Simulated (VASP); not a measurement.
Method: revTPSS meta-GGA, VASP's PBE PAW potentials (set 64) (plane waves; VASP).

VASP ran on this input.

INCAR:
```
LREAL  =  .FALSE.   # projection in real space or not
ALGO  =  Normal
LMAXMIX  =  4
LASPH  =  .TRUE.   # aspherical one-centre terms
ISIF  =  2
SIGMA  =  0.1   # width (eV)
EDIFF  =  1E-7   # SCF stop (eV)
ISMEAR  =  1
ENCUT  =  520
LMIXTAU  =  .TRUE.
NELM  =  100   # most electronic steps
SYSTEM  =  Ba
PREC  =  Accurate
METAGGA  =  RTPSS
LWAVE  =  .FALSE.
LCHARG  =  .FALSE.
```

### KPOINTS
```
Automatic
0
gamma
 10 10 10
```

**POSCAR**
```
Ba
1
   -2.5443656587     2.5443656587     2.5443656587
    2.5443656587    -2.5443656587     2.5443656587
    2.5443656587     2.5443656587    -2.5443656587
Ba
1
Direct
  0.0000000000   0.0000000000   0.0000000000
```

POTCAR, in this order: Ba_sv (PBE.64 set). Program: vasp_std.

Output of the run:

**OUTCAR**
```
 ion  position               nearest neighbor table
   1  0.000  0.000  0.000-
  LATTYP: Found a body centered cubic cell.
 ALAT       =     5.0887313174
 Subroutine PRICEL returns:
 Original cell was already a primitive cell.
 Subroutine GETGRP returns: Found 48 space group operations
The static configuration has the point symmetry O_h .
The dynamic configuration has the point symmetry O_h .
 Subroutine INISYM returns: Found 48 space group operations
 Subroutine IBZKPT returns following result:
 Found     47 irreducible k-points:

 Following reciprocal coordinates:
            Coordinates               Weight
  0.000000  0.000000  0.000000      1.000000
  0.100000  0.000000  0.000000     12.000000
  0.200000  0.000000  0.000000     12.000000
  0.300000  0.000000  0.000000     12.000000
  0.400000  0.000000  0.000000     12.000000
  0.500000  0.000000  0.000000      6.000000
  0.100000  0.100000  0.000000     24.000000
  0.200000  0.100000 -0.000000     48.000000
  0.300000  0.100000  0.000000     48.000000
  0.400000  0.100000  0.000000     48.000000
  0.200000  0.200000  0.000000     24.000000
  0.300000  0.200000 -0.000000     48.000000
  0.400000  0.200000 -0.000000     24.000000
  0.300000  0.300000  0.000000     24.000000
  0.100000  0.100000  0.100000      8.000000
  0.200000  0.100000  0.100000     24.000000
  0.300000  0.100000  0.100000     24.000000
  0.400000  0.100000  0.100000     12.000000
 -0.100000  0.100000  0.100000      6.000000
  0.200000  0.200000  0.100000     24.000000
  0.300000  0.200000  0.100000     48.000000
 -0.200000  0.200000  0.100000     24.000000
  0.300000  0.300000  0.100000      8.000000
 -0.300000  0.300000  0.100000     24.000000
 -0.200000  0.300000  0.100000     24.000000
 -0.400000  0.400000  0.100000     24.000000
 -0.300000  0.400000  0.100000     48.000000
  0.500000  0.500000  0.100000     12.000000
 -0.400000  0.500000  0.100000     48.000000
 -0.300000  0.500000  0.100000     24.000000
 -0.400000 -0.400000  0.100000     24.000000
  0.200000  0.200000  0.200000      8.000000
  0.300000  0.200000  0.200000     12.000000
 -0.200000  0.200000  0.200000      6.000000
 -0.300000  0.300000  0.200000     24.000000
 -0.400000  0.400000  0.200000     24.000000
 -0.300000  0.400000  0.200000     24.000000
  0.500000  0.500000  0.200000     12.000000
 -0.400000  0.500000  0.200000     48.000000
 -0.400000 -0.400000  0.200000      8.000000
   k-points           NKPTS =     47   k-points in BZ     NKDIM =     47   number of bands    NBANDS=      9
   number of dos      NEDOS =    301   number of ions     NIONS =      1
   total plane-waves  NPLWV =  46656
   dimension x,y,z NGX =    36 NGY =   36 NGZ =   36
   dimension x,y,z NGXF=    72 NGYF=   72 NGZF=   72
   ions per type =               1
   PREC   = accura    normal or accurate (medium, high low for compatibility)
   ISTART =      0    job   : 0-new  1-cont  2-samecut
   ICHARG =      2    charge: 1-file 2-atom 10-const
   ISPIN  =      1    spin polarized calculation?
   LNONCOLLINEAR =      F non collinear calculations
   LSORBIT =      F    spin-orbit coupling
   INIWAV =      1    electr: 0-lowe 1-rand  2-diag
   ENCUT  =  520.0 eV  38.22 Ry    6.18 a.u.   8.19  8.19  8.19*2*pi/ulx,y,z
   NELM   =    100;   NELMIN=  2; NELMDL= -5     # of ELM steps
   EDIFF  = 0.1E-06   stopping-criterion for ELM
   LREAL  =      F    real-space projection
   NLSPLINE    = F    spline interpolate recip. space projectors
   LMAXMIX     =    4 max onsite mixed and CHGCAR
   VOSKOWN=      0    Vosko Wilk Nusair interpolation
...
```

File OSZICAR:
```
       N       E                     dE             d eps       ncg     rms          rms(c)
DAV:   1     0.123088413898E+03    0.12309E+03   -0.51927E+03  1690   0.449E+03
DAV:   2     0.462918833432E+02   -0.76797E+02   -0.74388E+02  1432   0.308E+02
DAV:   3     0.225997068197E+02   -0.23692E+02   -0.23096E+02  1668   0.383E+02
DAV:   4     0.211525234887E+02   -0.14472E+01   -0.14350E+01  1494   0.708E+01
DAV:   5     0.208622885559E+02   -0.29023E+00   -0.28851E+00  1692   0.468E+01    0.314E+00
DAV:   6     0.204206114817E+02   -0.44168E+00   -0.56408E+00  1300   0.220E+01    0.403E-01
DAV:   7     0.202826957783E+02   -0.13792E+00   -0.34696E-01  1039   0.731E+00    0.266E-01
DAV:   8     0.203904333120E+02    0.10774E+00   -0.23624E-01   938   0.588E+00    0.150E-01
DAV:   9     0.203873568398E+02   -0.30765E-02   -0.15803E-02  1399   0.158E+00    0.914E-02
DAV:  10     0.203874673849E+02    0.11055E-03   -0.79214E-05  1235   0.565E-02    0.888E-02
DAV:  11     0.203872099253E+02   -0.25746E-03   -0.37505E-04  1075   0.225E-01    0.693E-02
DAV:  12     0.203842608642E+02   -0.29491E-02   -0.19949E-03   908   0.336E-01    0.227E-02
DAV:  13     0.203841977535E+02   -0.63111E-04   -0.74545E-05  1031   0.944E-02    0.146E-02
DAV:  14     0.203841437572E+02   -0.53996E-04   -0.58476E-06  1101   0.216E-02    0.511E-03
DAV:  15     0.203840229246E+02   -0.12083E-03   -0.41087E-05   903   0.584E-02    0.260E-03
DAV:  16     0.203840234079E+02    0.48339E-06   -0.81246E-07  1384   0.726E-03    0.171E-03
DAV:  17     0.203840218474E+02   -0.15606E-05   -0.58506E-07   926   0.680E-03    0.821E-04
DAV:  18     0.203840217024E+02   -0.14498E-06   -0.82705E-08   926   0.392E-03    0.347E-04
DAV:  19     0.203840218183E+02    0.11590E-06   -0.33265E-08   543   0.190E-03    0.189E-04
DAV:  20     0.203840217483E+02   -0.69992E-07   -0.25034E-08   485   0.128E-03
   1 F= 0.20384022E+02 E0= 0.20384033E+02  d E =-.331660E-04
```

**OUTCAR**
```
------------------------ aborting loop because EDIFF is reached ----------------------------------------
  FORCE on cell =-STRESS in cart. coord.  units (eV):
  Direction    XX          YY          ZZ          XY          YZ          ZX
  --------------------------------------------------------------------------------------
  Total       -0.1988816     -0.1988816     -0.1988816      0.0000000      0.0000000     -0.0000000
  in kB       -4.8362272     -4.8362272     -4.8362272      0.0000000      0.0000000     -0.0000000
  external PRESSURE =      -4.8362272 kB  Pullay stress =       0.0000000 kB
  volume of cell :       65.89
      direct lattice vectors                 reciprocal lattice vectors
    -2.544365659  2.544365659  2.544365659     0.000000000  0.196512635  0.196512635
     2.544365659 -2.544365659  2.544365659     0.196512635  0.000000000  0.196512635
     2.544365659  2.544365659 -2.544365659     0.196512635  0.196512635  0.000000000
 POSITION                                       TOTAL-FORCE (eV/Angst)
 -----------------------------------------------------------------------------------
      0.00000      0.00000      0.00000        -0.000000      0.000000     -0.000000
 -----------------------------------------------------------------------------------
    total drift:                               -0.000000      0.000000      0.000000
  FREE ENERGIE OF THE ION-ELECTRON SYSTEM (eV)
  ---------------------------------------------------
  free  energy   TOTEN  =        20.3840217483 eV

  energy  without entropy=       20.3840549144  energy(sigma->0) =       20.38403280
```
(Selected blocks of OUTCAR.)

The compound is Ba in the bcc structure. This cell is one point of a volume scan, at 1.06 of the reference volume.
